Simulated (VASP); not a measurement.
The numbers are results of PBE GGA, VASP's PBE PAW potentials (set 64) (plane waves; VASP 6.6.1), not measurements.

VASP input:

File POSCAR:
```
Rh16S
1
    5.4076469861     0.0000000000     0.0000000000
    2.7038234931     4.6831597530     0.0000000000
    0.0000000000     0.0000000000    20.7106107849
Rh S
16 1
Direct
  0.0000000000   0.0000000000   0.3443672742
  0.4995391449   0.0009217102   0.3438856755
  0.0009217102   0.4995391449   0.3438856755
  0.4995391449   0.4995391449   0.3438856755
  0.1670253987   0.1670253987   0.4490121880
  0.6659502026   0.1670253987   0.4490121880
  0.1670253987   0.6659502026   0.4490121880
  0.6666670000   0.6666670000   0.4468487433
  0.8332785372   0.3334419255   0.5536007044
  0.3333330000   0.3333330000   0.5548799976
  0.8332785372   0.8332785372   0.5536007044
  0.3334419255   0.8332785372   0.5536007044
  0.0000000000   0.0000000000   0.6555958487
  0.5010156954   0.9979686090   0.6602909294
  0.9979686090   0.5010156954   0.6602909294
  0.5010156954   0.5010156954   0.6602909294
  0.0000000000   0.0000000000   0.7578426440
```

### INCAR
```
# general
SYSTEM =Rh16S
PREC   =Normal
ENCUT  =400
LREAL  =.FALSE.
LASPH  =.TRUE.

# electronic loop
EDIFF  =1E-6
NELM   =100
NELMIN =4
ALGO   =Normal
LMAXMIX=4

# smearing
ISMEAR =1
SIGMA  =0.1

# functional
GGA    =PE

# output
LWAVE  =.FALSE.
LCHARG =.FALSE.
LORBIT =11
LVHAR  =.TRUE.

# other
LDIPOL =.TRUE.
IDIPOL =3
DIPOL  =0.5 0.5 0.5
```

### KPOINTS
```
kpoints
0
gamma
6 6 1
0 0 0
```

POTCAR, in this order: Rh S (PBE.64 set). Program: vasp_std. Read from the step before: WAVECAR.

Output

File OUTCAR:
```
 ion  position               nearest neighbor table
   1  0.000  0.000  0.344-   6 2.67   7 2.67   5 2.67   2 2.70   2 2.70   4 2.70   3 2.70   4 2.70
                             3 2.70
   2  0.500  0.001  0.344-   8 2.65   5 2.68   6 2.68   3 2.70   4 2.70   1 2.70   1 2.70   3 2.71
                             4 2.71
   3  0.001  0.500  0.344-   8 2.65   5 2.68   7 2.68   4 2.70   2 2.70   1 2.70   1 2.70   4 2.71
                             2 2.71
   4  0.500  0.500  0.344-   8 2.65   7 2.68   6 2.68   3 2.70   2 2.70   1 2.70   1 2.70   3 2.71
                             2 2.71
   5  0.167  0.167  0.449-   9 2.67  12 2.67   1 2.67   2 2.68   3 2.68  10 2.69   6 2.70   7 2.70
                             8 2.70   8 2.70   6 2.71   7 2.71
   6  0.666  0.167  0.449-   9 2.67  11 2.67   1 2.67   4 2.68   2 2.68  10 2.69   5 2.70   7 2.70
                             8 2.70   8 2.70   5 2.71   7 2.71
   7  0.167  0.666  0.449-  12 2.67  11 2.67   1 2.67   4 2.68   3 2.68  10 2.69   6 2.70   5 2.70
                             8 2.70   8 2.70   6 2.71   5 2.71
   8  0.667  0.667  0.447-   3 2.65   2 2.65   4 2.65   7 2.70   7 2.70   5 2.70   6 2.70   5 2.70
                             6 2.70  11 2.71  12 2.71   9 2.71
   9  0.833  0.333  0.554-  13 2.63   6 2.67   5 2.67  16 2.70  15 2.70  12 2.70  11 2.70  10 2.70
                            10 2.70  12 2.70  11 2.70   8 2.71
  10  0.333  0.333  0.555-  15 2.69  14 2.69  16 2.69   5 2.69   6 2.69   7 2.69   9 2.70   9 2.70
                            12 2.70  11 2.70  11 2.70  12 2.70
  11  0.833  0.833  0.554-  13 2.63   7 2.67   6 2.67  14 2.70  15 2.70  12 2.70   9 2.70  10 2.70
                            10 2.70  12 2.70   9 2.70   8 2.71
  12  0.333  0.833  0.554-  13 2.63   7 2.67   5 2.67  16 2.70  14 2.70  11 2.70   9 2.70  10 2.70
                            10 2.70  11 2.70   9 2.70   8 2.71
  13  0.000  0.000  0.656-  17 2.12  12 2.63   9 2.63  11 2.63  14 2.71  14 2.71  15 2.71  16 2.71
                            16 2.71  15 2.71
  14  0.501  0.998  0.660-  15 2.69  16 2.69  10 2.69  11 2.70  12 2.70  13 2.71  13 2.71  15 2.72
                            16 2.72
  15  0.998  0.501  0.660-  16 2.69  14 2.69  10 2.69  11 2.70   9 2.70  13 2.71  13 2.71  16 2.72
                            14 2.72
  16  0.501  0.501  0.660-  15 2.69  14 2.69  10 2.69   9 2.70  12 2.70  13 2.71  13 2.71  15 2.72
                            14 2.72
  17  0.000  0.000  0.758-  13 2.12
  LATTYP: Found a hexagonal cell.
 ALAT       =     5.4076470626
 C/A-ratio  =     3.8298747209
 Subroutine PRICEL returns:
 Original cell was already a primitive cell.
 Subroutine GETGRP returns: Found  6 space group operations
The static configuration has the point symmetry C_3v.
The dynamic configuration has the point symmetry C_3v.
 Subroutine INISYM returns: Found  6 space group operations
 Subroutine IBZKPT returns following result:
 Found      7 irreducible k-points:

 Following reciprocal coordinates:
            Coordinates               Weight
  0.000000  0.000000  0.000000      1.000000
  0.166667 -0.000000  0.000000      6.000000
  0.333333 -0.000000  0.000000      6.000000
  0.500000  0.000000  0.000000      3.000000
  0.333333  0.166667  0.000000      6.000000
  0.500000  0.166667  0.000000     12.000000
 -0.333333  0.333333  0.000000      2.000000
   k-points           NKPTS =      7   k-points in BZ     NKDIM =      7   number of bands    NBANDS=     90
   number of dos      NEDOS =    301   number of ions     NIONS =     17
   total plane-waves  NPLWV =  84672
   dimension x,y,z NGX =    28 NGY =   28 NGZ =  108
   dimension x,y,z NGXF=    56 NGYF=   56 NGZF=  216
   ions per type =              16   1
   PREC   = normal    normal or accurate (medium, high low for compatibility)
   ISTART =      1    job   : 0-new  1-cont  2-samecut
   ICHARG =      0    charge: 1-file 2-atom 10-const
   ISPIN  =      1    spin polarized calculation?
   LNONCOLLINEAR =      F non collinear calculations
   LSORBIT =      F    spin-orbit coupling
   INIWAV =      1    electr: 0-lowe 1-rand  2-diag
   ENCUT  =  400.0 eV  29.40 Ry    5.42 a.u.   8.82  8.82 33.77*2*pi/ulx,y,z
   NELM   =    100;   NELMIN=  4; NELMDL=  0     # of ELM steps
   EDIFF  = 0.1E-05   stopping-criterion for ELM
   LREAL  =      F    real-space projection
   NLSPLINE    = F    spline interpolate recip. space projectors
   LMAXMIX     =    4 max onsite mixed and CHGCAR
   VOSKOWN=      0    Vosko Wilk Nusair interpolation
...
```

File OSZICAR:
```
       N       E                     dE             d eps       ncg     rms          rms(c)
DAV:   1    -0.114605856854E+03   -0.11461E+03   -0.47519E-02  2016   0.825E-01    0.138E+00
DAV:   2    -0.122634505564E+03   -0.80286E+01   -0.18242E+01  2114   0.208E+01    0.286E+01
DAV:   3    -0.114613227774E+03    0.80213E+01   -0.16075E+01  2212   0.174E+01    0.272E+00
DAV:   4    -0.114590365614E+03    0.22862E-01   -0.58671E-01  1608   0.250E+00    0.588E-01
DAV:   5    -0.114594118829E+03   -0.37532E-02   -0.43969E-02  1518   0.107E+00    0.662E-01
DAV:   6    -0.114590063611E+03    0.40552E-02   -0.13601E-02  1520   0.708E-01    0.167E-01
DAV:   7    -0.114590092813E+03   -0.29202E-04   -0.19447E-03  1542   0.239E-01    0.134E-01
DAV:   8    -0.114589907719E+03    0.18509E-03   -0.57344E-04  1486   0.152E-01    0.542E-02
DAV:   9    -0.114589905714E+03    0.20049E-05   -0.57018E-05  1662   0.294E-02    0.463E-02
DAV:  10    -0.114589903160E+03    0.25537E-05   -0.34088E-05  1536   0.301E-02    0.354E-02
DAV:  11    -0.114589907154E+03   -0.39938E-05   -0.58884E-05  1564   0.437E-02    0.342E-02
DAV:  12    -0.114589897474E+03    0.96803E-05   -0.30526E-05  1534   0.355E-02    0.192E-02
DAV:  13    -0.114589895722E+03    0.17519E-05   -0.12468E-05  1552   0.181E-02    0.156E-02
DAV:  14    -0.114589894051E+03    0.16711E-05   -0.41580E-06   970   0.101E-02    0.709E-03
DAV:  15    -0.114589893919E+03    0.13205E-06   -0.77539E-07   642   0.458E-03
   1 F= -.11458989E+03 E0= -.11458825E+03  d E =-.492704E-02
```

**OUTCAR**
```
------------------------ aborting loop because EDIFF is reached ----------------------------------------
  FORCE on cell =-STRESS in cart. coord.  units (eV):
  Direction    XX          YY          ZZ          XY          YZ          ZX
  --------------------------------------------------------------------------------------
  Total       -6.7873823     -6.7873826      0.2651078     -0.0000000     -0.0000000      0.0000000
  in kB      -20.7335030    -20.7335038      0.8098283     -0.0000000     -0.0000000      0.0000000
  external PRESSURE =     -13.5523928 kB  Pullay stress =       0.0000000 kB
  volume of cell :      524.49
      direct lattice vectors                 reciprocal lattice vectors
     5.407646986  0.000000000  0.000000000     0.184923314 -0.106765523  0.000000000
     2.703823493  4.683159753  0.000000000     0.000000000  0.213531046  0.000000000
     0.000000000  0.000000000 20.710610785     0.000000000  0.000000000  0.048284428
 POSITION                                       TOTAL-FORCE (eV/Angst)
 -----------------------------------------------------------------------------------
      0.00000      0.00000      7.13206         0.000000     -0.000000     -0.008087
      2.70382      0.00432      7.12208         0.000000      0.004736     -0.020665
      1.35565      2.33942      7.12208         0.004101     -0.002368     -0.020665
      4.05200      2.33942      7.12208        -0.004101     -0.002368     -0.020665
      1.35482      0.78221      9.29932        -0.007310     -0.004220      0.003179
      4.05283      0.78221      9.29932         0.007310     -0.004220      0.003179
      2.70383      3.11875      9.29932         0.000000      0.008441      0.003179
      5.40765      3.12211      9.25451         0.000000     -0.000000     -0.011921
      5.40764      1.56156     11.46541         0.000000      0.000874      0.004078
      2.70382      1.56105     11.49190         0.000000     -0.000000      0.001081
      6.75911      3.90238     11.46541        -0.000757     -0.000437      0.004078
      4.05617      3.90238     11.46541         0.000757     -0.000437      0.004078
      0.00000      0.00000     13.57779         0.000000     -0.000000     -0.023868
      5.40765      4.67365     13.67503         0.000000      0.006314      0.024460
      6.75132      2.34634     13.67503         0.005468     -0.003157      0.024460
      4.06397      2.34634     13.67503        -0.005468     -0.003157      0.024460
      0.00000      0.00000     15.69538         0.000000     -0.000000      0.009639
 -----------------------------------------------------------------------------------
    total drift:                               -0.000011     -0.000007      0.000453
  FREE ENERGIE OF THE ION-ELECTRON SYSTEM (eV)
  ---------------------------------------------------
  free  energy   TOTEN  =      -114.5898939186 eV

  energy  without entropy=     -114.5849668773  energy(sigma->0) =     -114.58825157

 total charge

# of ion       s       p       d       tot
------------------------------------------
    1        0.480   0.427   7.355   8.262
    2        0.483   0.427   7.357   8.266
    3        0.483   0.427   7.357   8.266
    4        0.483   0.427   7.357   8.266
    5        0.501   0.580   7.342   8.423
    6        0.501   0.580   7.342   8.423
    7        0.501   0.580   7.342   8.423
    8        0.502   0.575   7.356   8.433
    9        0.503   0.579   7.346   8.428
   10        0.497   0.566   7.341   8.404
   11        0.503   0.579   7.346   8.428
   12        0.503   0.579   7.346   8.428
   13        0.550   0.662   7.414   8.626
   14        0.444   0.412   7.387   8.242
   15        0.444   0.412   7.387   8.242
   16        0.444   0.412   7.387   8.242
   17        1.381   2.203   0.000   3.584
--------------------------------------------------
tot          9.200  10.427 117.759 137.386
```
(Selected blocks of OUTCAR.)

The cell is a thin slab with vacuum, built from Rh (fcc): (111) face, S adsorbed on top of a Rh atom. Symmetry holds S at this site, so its lateral forces vanish; the stable sites for S on this face are the threefold hollows.
